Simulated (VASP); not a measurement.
```yaml
crystal:
  lattice:
    - [1.80096, -3.16632, 0.00000]
    - [1.80096, 3.16632, 0.00000]
    - [0.00000, 0.00000, 5.79471]
  atoms:
    - { symbol: Zr, position: [0.00000, 0.00000, 0.00000] }
    - { symbol: S, position: [0.33333, 0.66667, 0.25000] }
    - { symbol: S, position: [0.68374, 0.35040, 0.75000] }
```

The base run (VASP): PBE GGA, plane waves, VASP's PBE PAW potentials (set 64). Run with 400 eV cut-off, 6×6×4 Γ-centred mesh, Gaussian smearing of 0.050 eV, potentials Zr_sv S.

One setting is varied; ΔE counts from the most expensive setting. The base run took about 30 core-seconds. Costs are core time on shared hosts, one run each; read them as rough ratios.

Pressures at a finite cut-off, here 400 eV, hold a Pulay part, which wasn't tested here.

```json
[
 {"setting": "KGAMMA = .TRUE., KSPACING = 0.6, KPOINTS file removed", "cost over the base run": "about 1/3", "electronic steps": "13", "ΔE (meV/atom)": "26.6", "pressure (GPa)": "4.16"},
 {"setting": "KGAMMA = .TRUE., KSPACING = 0.35, KPOINTS file removed", "cost over the base run": "within a factor of 2", "electronic steps": "13", "ΔE (meV/atom)": "3.5", "pressure (GPa)": "3.81"},
 {"setting": "base run", "cost over the base run": "reference", "electronic steps": "13", "ΔE (meV/atom)": "3.5", "pressure (GPa)": "3.81"},
 {"setting": "KGAMMA = .TRUE., KSPACING = 0.3, KPOINTS file removed", "cost over the base run": "within a factor of 2", "electronic steps": "14", "ΔE (meV/atom)": "1.4", "pressure (GPa)": "3.78"},
 {"setting": "KGAMMA = .TRUE., KSPACING = 0.25, KPOINTS file removed", "cost over the base run": "about 3 times", "electronic steps": "14", "ΔE (meV/atom)": "0.2", "pressure (GPa)": "3.75"},
 {"setting": "KGAMMA = .TRUE., KSPACING = 0.16, KPOINTS file removed", "cost over the base run": "about 8 times", "electronic steps": "14", "ΔE (meV/atom)": "0.0", "pressure (GPa)": "3.74"}
]
```

Left out are runs that failed, have no time on record or changed the cell.

The compound is ZrS2 in the 1T layered structure. The cell was not relaxed at this level, it is distorted from the ideal structure.
